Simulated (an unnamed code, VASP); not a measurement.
# Cross-check of WS2 between VASP and the unnamed code, part 2 of 2

Wanted: the spread between two codes on one cell, functional and k mesh. The cell is taken from a series of runs on this material, whose earlier steps may have relaxed, scaled, displaced or heated it; both programs get it as it stands.

VASP 6.6.1 and the unnamed code.

So far: The structure; the unnamed code: single point, PBE, pair 1; VASP: single point, PBE, pair 1; Side by side; What the set-up changes.

## (6) VASP: single point, PBE, pair 2

Level of this step: PBE, no spin polarisation; plane waves and PAW (W, S) (VASP).

With cell and atoms fixed, the geometry can't cause a difference; cores, projectors, grids and the points listed under the comparison can. This pair takes another cell of the material, with 6 atoms against 3 for the pair before.

INCAR reads:

```
SYSTEM = WS2
PREC = Accurate
ENCUT = 520
EDIFF = 1E-06
NELM = 120
ISMEAR = 0
SIGMA = 0.01
LREAL = .FALSE.
ALGO = Normal
GGA = PE
NBANDS = 24
LASPH = .TRUE.
LORBIT = 11
LWAVE = .FALSE.
LCHARG = .FALSE.
ISIF = 2
LDIPOL = .TRUE.
IDIPOL = 3
DIPOL = 0.5 0.5 0.5
LVHAR = .TRUE.
GGA_COMPAT = .FALSE.
EFERMI = MIDGAP
NELMDL = -8
KPAR = 2
```

POSCAR reads:

```
WS2
1.0
    3.1568945706      0.0000000000      0.0000000000
   -1.5784472853      2.7339508952      0.0000000000
    0.0000000000      0.0000000000     41.7000000000
W S
2 4
Direct
    0.3333333333      0.6666666667      0.4270641574
    0.6666666666      0.3333333334      0.5729358426
    0.6666666666      0.3333333334      0.4648241863
    0.6666666666      0.3333333334      0.3892596599
    0.3333333333      0.6666666667      0.6107403401
    0.3333333333      0.6666666667      0.5351758137
```

KPOINTS reads:

```
Automatic mesh
0
Gamma
12 12 1
0 0 0
```

PAW data sets: W and S (PBE family, release 64).

On the command line:

```sh
$ mpirun -np 2 vasp_std
```

Numbers of over 12 decimals in the logs are rounded to 6 here.

Output:

```text
[banner, memory and clock lines left out]
running    2 mpi-ranks, on    1 nodes
[...]
LDA part: xc-table for (Slater+PW92), standard interpolation
 POSCAR, INCAR and KPOINTS ok, starting setup
[...]
entering main loop
       N       E                     dE             d eps       ncg     rms          rms(c)
DAV:   1     0.296356497701E+03    0.29636E+03   -0.12419E+04   912   0.112E+03
DAV:   2    -0.922716986058E+01   -0.30558E+03   -0.29497E+03  1448   0.224E+02
DAV:   3    -0.491382919912E+02   -0.39911E+02   -0.39688E+02  1176   0.945E+01
DAV:   4    -0.501926249156E+02   -0.10543E+01   -0.10489E+01  1280   0.186E+01
[...]
DAV:  26    -0.473686130272E+02   -0.52027E-05   -0.26034E-07   696   0.218E-03    0.677E-03
DAV:  27    -0.473686171558E+02   -0.41287E-05   -0.21348E-07   608   0.220E-03    0.350E-03
DAV:  28    -0.473686177079E+02   -0.55207E-06   -0.60320E-08   520   0.133E-03
   1 F= -.47368618E+02 E0= -.47368618E+02  d E =0.000000E+00
```

Parts of OUTCAR (step 6):

```text
  Total        1.8228184      1.8228184      1.2338833     -0.0000000      0.0000000     -0.0000000
  in kB        8.1146004      8.1146004      5.4928512     -0.0000000      0.0000000     -0.0000000
  external PRESSURE =       7.2406840 kB  Pullay stress =       0.0000000 kB

 POSITION                                       TOTAL-FORCE (eV/Angst)
 -----------------------------------------------------------------------------------
     -0.00000      1.82263     17.80858        -0.000000      0.000000     -0.087318
      1.57845      0.91132     23.89142         0.000000     -0.000000      0.087318
      1.57845      0.91132     19.38317         0.000000      0.000000     -0.078872
      1.57845      0.91132     16.23213         0.000000     -0.000000     -0.056751
     -0.00000      1.82263     25.46787        -0.000000      0.000000      0.056751
     -0.00000      1.82263     22.31683        -0.000000     -0.000000      0.078872
 -----------------------------------------------------------------------------------
    total drift:                                0.000001     -0.000000     -0.000000

  FREE ENERGIE OF THE ION-ELECTRON SYSTEM (eV)
  ---------------------------------------------------
  free  energy   TOTEN  =       -47.3686177079 eV

  energy  without entropy=      -47.3686177079  energy(sigma->0) =      -47.36861771

[... 3 further parts left out ...]
[key lines of the parts left out:]
E-fermi :  -1.2048
```

## (7) the unnamed code: single point, PBE, pair 2

The same cell, functional and mesh now go to the unnamed code, which takes its cutoff from its data sets.

The cell is taken from a series of runs on this material, whose earlier steps may have relaxed, scaled, displaced or heated it; both programs get it as it stands.

input.yaml reads:

```yaml
crystal:
  lattice:
    - [3.1568945706, 0.0, 0.0]
    - [-1.5784472853, 2.7339508952, 0.0]
    - [0.0, 0.0, 41.7]
  atoms:
    - { symbol: W, position: [0.3333333333, 0.6666666667, 0.4270641574] }
    - { symbol: S, position: [0.6666666667, 0.3333333333, 0.4648241863] }
    - { symbol: S, position: [0.6666666667, 0.3333333333, 0.3892596599] }
    - { symbol: W, position: [0.6666666667, 0.3333333333, 0.5729358426] }
    - { symbol: S, position: [0.3333333333, 0.6666666667, 0.6107403401] }
    - { symbol: S, position: [0.3333333333, 0.6666666667, 0.5351758137] }
  periodic: [true, true, false]
kpoints:
  mp_grid: { grid: [12, 12, 1] }
hamiltonian:
  xc: pbe
scf:
  occupations: { method: fixed }
  n_extra_bands: 6
output:
  eigenvalues: true
  forces: true
  stress: true
  band_densities: [{ e_range: [-0.08, 0] }, { e_range: [1.3, 1.43] }]
  volumetric_format: npy
```

On the command line:

```sh
$ dft run input.yaml --threads 3 --pin off --max-ram 92160MiB --backend cuda --events-out ev --progress --plain --runs-dir out --devices 1 --max-vram 13GiB
```

Output:

```text
[...]
GPUs: using 1 of 1 available (devices: 1).
[...]
GPU FFT provider: cuFFT
GPU libraries: cuBLAS 13.8.2, cuFFT 12.4.0, cuSOLVER 12.3.4
Crystal: 6 atoms, lattice volume = 359.904 Å³
Basis set: ecut = 420 eV, 6919 PW (Γ), exchange–correlation on 48×48×576 points (8 copies of the dense FFT grid, shifted against one another)
[...]
k-point 18: bands = [... 22 lower, -8.0866, -8.0866, -5.7608, -5.6408, -3.7617, -3.7617, -2.7681, -2.0932, ... 2 higher]
--- Band densities, each state counted as filled ---
  window                                       electrons  max residual (eV)  cut levels
  e_range: [-0.08, 0]                           0.013889             1.9e-6           0
  e_range: [1.3, 1.43]                          0.083333             3.2e-4           0
[key lines of the parts left out:]
SCF converged after 8 iterations
Free energy (F): -24382.787579 eV
Fermi energy:    -5.267898 eV
P = ½ c Tr σ = 4.2901 N/m
```

Wall time 9 s (1 × NVIDIA H100 80GB HBM3 (shared by up to 6 runs) with 3 threads of AMD EPYC 7R13 (Zen 3), shared host); peak memory 0.97 GiB.

## (8) Comparison

What differs besides the data sets and the points named for the pairs above, as far as they apply: fixed occupations in the unnamed code, narrow Gaussian smearing in VASP; the data sets hold 52 valence electrons in the unnamed code (on its default PAW (the set named soft_2) files) and 36 in VASP. Total energies have different zeros and are not compared.

The two programs side by side:

```csv
quantity,unnamed code,VASP,difference
gap on the k mesh (eV),1.353,1.371,-0.018
```

Forces (eV/Å; atoms numbered as in POSCAR):

| atom | unnamed code x, y, z | VASP x, y, z |
| --- | --- | --- |
| W1 | 0.000, 0.000, -0.086 | 0.000, 0.000, -0.087 |
| W2 | 0.000, 0.000, 0.086 | 0.000, 0.000, 0.087 |
| S3 | 0.000, 0.000, -0.022 | 0.000, 0.000, -0.079 |
| S4 | 0.000, 0.000, -0.114 | 0.000, 0.000, -0.057 |
| S5 | 0.000, 0.000, 0.114 | 0.000, 0.000, 0.057 |
| S6 | 0.000, 0.000, 0.022 | 0.000, 0.000, 0.079 |

The forces differ by 27 meV/Å r.m.s., which is 61.8 % of the r.m.s. force of 0.044 eV/Å (both taken over all components). A gap on the mesh is an upper bound, since the band edges may lie between its points; neither run holds spin-orbit coupling, which can move the band edges of a compound of W. Where the cell holds vacuum, a pressure given here is an average over it and none of the material.

## (9) the unnamed code: single point, PBE, pair 3

A single point takes one fixed geometry, so differences don't come from the geometry; what else differs is listed under the comparison.

The cell is taken from a series of runs on this material, whose earlier steps may have relaxed, scaled, displaced or heated it; both programs get it as it stands.

input.yaml, the sections that differ from step 7:

```yaml
kpoints:
  mp_grid: { grid: [9, 9, 1] }
  band_path:
    path:
      - [0, 0, 0]
      - [0.5, 0, 0]
      - [0.3333333333333, 0.3333333333333, 0]
      - [0, 0, 0]
    npoints: 10
scf:
  occupations: { method: fermi_dirac, width: 0.02 }
  n_extra_bands: 6
output:
  eigenvalues: true
  forces: true
  stress: true
  write_density: true
  write_potential: true
  elf: true
  volumetric_format: npy
# crystal, hamiltonian: as in step 7
```

Output:

```text
[...]
GPUs: using 1 of 1 available (devices: 1).
[...]
GPU FFT provider: cuFFT
GPU libraries: cuBLAS 13.8.2, cuFFT 12.4.0, cuSOLVER 12.3.4
Crystal: 6 atoms, lattice volume = 359.904 Å³
Basis set: ecut = 420 eV, 6919 PW (Γ), exchange–correlation on 48×48×576 points (8 copies of the dense FFT grid, shifted against one another)
[...]
k-point 0: bands = [... 22 lower, -7.2444, -7.2444, -6.0166, -5.2675, -2.7693, -2.7693, -2.7514, -2.7514, ... 2 higher]
  k-point 1: bands = [... 22 lower, -7.2044, -6.8470, -6.0625, -5.5710, -3.0850, -2.9702, -2.8928, -2.8687, ... 2 higher]
  k-point 2: bands = [... 22 lower, -7.4626, -7.0666, -6.4546, -6.3829, -3.5747, -3.1543, -3.1480, -3.0086, ... 2 higher]
  k-point 11: bands = [... 22 lower, -8.0862, -8.0862, -5.7603, -5.6402, -3.7612, -3.7612, -2.7677, -2.0928, ... 2 higher]
[key lines of the parts left out:]
SCF converged after 9 iterations
Free energy (F): -24382.787293 eV
Fermi energy:    -4.567513 eV
P = ½ c Tr σ = 4.2901 N/m
```

The job ended after 9.2 s (1 × NVIDIA H100 80GB HBM3 (shared by up to 6 runs) with 3 threads of AMD EPYC 7R13 (Zen 3), shared host; peak memory 1 GiB).

## (10) VASP: single point, PBE, pair 3

The same cell, functional, mesh and smearing now go to VASP, with its own data sets.

INCAR, as its differences from that of step 6:

```diff
@@ -5,4 +5,4 @@
 NELM = 120
-ISMEAR = 0
-SIGMA = 0.01
+ISMEAR = -1
+SIGMA = 0.02
 LREAL = .FALSE.
```

POSCAR is that of step 6.

KPOINTS reads:

```
Automatic mesh
0
Gamma
9 9 1
0 0 0
```

On the command line:

```sh
$ mpirun -np 2 vasp_std
```

Output:

```text
[... set-up lines as in an earlier step ...]
 entering main loop
       N       E                     dE             d eps       ncg     rms          rms(c)
DAV:   1     0.300602981939E+03    0.30060E+03   -0.12743E+04   576   0.113E+03
DAV:   2    -0.916997206921E+01   -0.30977E+03   -0.29943E+03   928   0.225E+02
DAV:   3    -0.491729437656E+02   -0.40003E+02   -0.39734E+02   744   0.947E+01
DAV:   4    -0.501914457711E+02   -0.10185E+01   -0.10143E+01   808   0.185E+01
[...]
DAV:  21    -0.473682046362E+02   -0.14656E-03   -0.16835E-05   696   0.186E-02    0.319E-02
DAV:  22    -0.473682564781E+02   -0.51842E-04   -0.86819E-06   688   0.109E-02    0.506E-02
DAV:  23    -0.473682563082E+02    0.16990E-06   -0.11356E-06   480   0.520E-03
   1 F= -.47368256E+02 E0= -.47368256E+02  d E =-.309711E-16
```

OUTCAR, selected parts (step 10):

```text
  Total        1.8220340      1.8220340      1.2393138      0.0000000     -0.0000000      0.0000000
  in kB        8.1111086      8.1111086      5.5170261      0.0000000     -0.0000000      0.0000000
  external PRESSURE =       7.2464144 kB  Pullay stress =       0.0000000 kB

 POSITION                                       TOTAL-FORCE (eV/Angst)
 -----------------------------------------------------------------------------------
     -0.00000      1.82263     17.80858        -0.000000     -0.000000     -0.088415
      1.57845      0.91132     23.89142         0.000000     -0.000000      0.088415
      1.57845      0.91132     19.38317         0.000000     -0.000000     -0.078334
      1.57845      0.91132     16.23213        -0.000000      0.000000     -0.056838
     -0.00000      1.82263     25.46787         0.000000     -0.000000      0.056838
     -0.00000      1.82263     22.31683        -0.000000      0.000000      0.078334
 -----------------------------------------------------------------------------------
    total drift:                                0.000001     -0.000000      0.000000

  FREE ENERGIE OF THE ION-ELECTRON SYSTEM (eV)
  ---------------------------------------------------
  free  energy   TOTEN  =       -47.3682563082 eV

  energy  without entropy=      -47.3682563082  energy(sigma->0) =      -47.36825631

[... 1 part as in an earlier step ...]

[... 2 further parts left out ...]
[key lines of the parts left out:]
E-fermi :  -1.1624
```

## (11) Side by side

What differs besides the data sets and the points named for the pairs above, as far as they apply: the data sets hold 52 valence electrons in the unnamed code (on its default PAW (the set named soft_2) files) and 36 in VASP. Total energies have different zeros and are not compared.

The two programs side by side:

| quantity | unnamed code | VASP | difference |
| --- | --- | --- | --- |
| gap on the k mesh (eV) | 1.450 | 1.467 | -0.017 |

Forces (eV/Å; atoms numbered as in POSCAR):

```
atom       unnamed x, y, z          VASP x, y, z
  W1  0.000, 0.000, -0.086  0.000, 0.000, -0.088
  W2   0.000, 0.000, 0.086   0.000, 0.000, 0.088
  S3  0.000, 0.000, -0.022  0.000, 0.000, -0.078
  S4  0.000, 0.000, -0.115  0.000, 0.000, -0.057
  S5   0.000, 0.000, 0.115   0.000, 0.000, 0.057
  S6   0.000, 0.000, 0.022   0.000, 0.000, 0.078
```

The forces differ by 27 meV/Å r.m.s., which is 61.8 % of the r.m.s. force of 0.044 eV/Å (both taken over all components). A gap on the mesh is an upper bound, since the band edges may lie between its points; neither run holds spin-orbit coupling, which can move the band edges of a compound of W. VASP's last cycles still show a density residual of 5e-03, so its state may not be settled. Where the cell holds vacuum, a pressure given here is an average over it and none of the material.

## (12) What came out

* r.m.s. force difference (single point, PBE, pair 1): 28 meV/Å
* r.m.s. force difference (single point, PBE, pair 2): 27 meV/Å
* r.m.s. force difference (single point, PBE, pair 3): 27 meV/Å

What this shows: The r.m.s. force difference is 28 meV/Å (single point, PBE, pair 1), beyond the 12 meV/Å picked in this series as the mark of a large difference. The data sets hold unlike numbers of valence electrons (26 in the unnamed code and 18 in VASP and 52 in the unnamed code and 36 in VASP), so part of the differences may come from the potentials. Single point, PBE, pair 1, VASP with the data sets W_sv and S and a cutoff of 400 eV: r.m.s. force difference goes from 28 to 2.1 meV/Å; the difference in gap on the k mesh goes from 0.0070 to -0.0033 eV. What causes the difference of the single point, PBE, pair 2 pair stays open here. What causes the difference of the single point, PBE, pair 3 pair stays open here. Pairs 2 and 3 hold one cell, so they aren't independent. 4 further pairs of this series are not shown here. How closely two codes agree says nothing of how well the functional describes the real material.

[Lines on the potential files, build, host, timing and source positions are cut from VASP's logs without a mark.]

[Logs are printed without paths, hosts, clocks, repeated set-up lines and the standing remarks that a program may print on its own settings, such as how far it seeks lower states.]

[Hosts, paths, dates, database ids (printed as entryN), source tags and the programs' standing remarks are cut or masked in the printed files.]

[VASP runs that did not converge can be left out without a line of their own.]
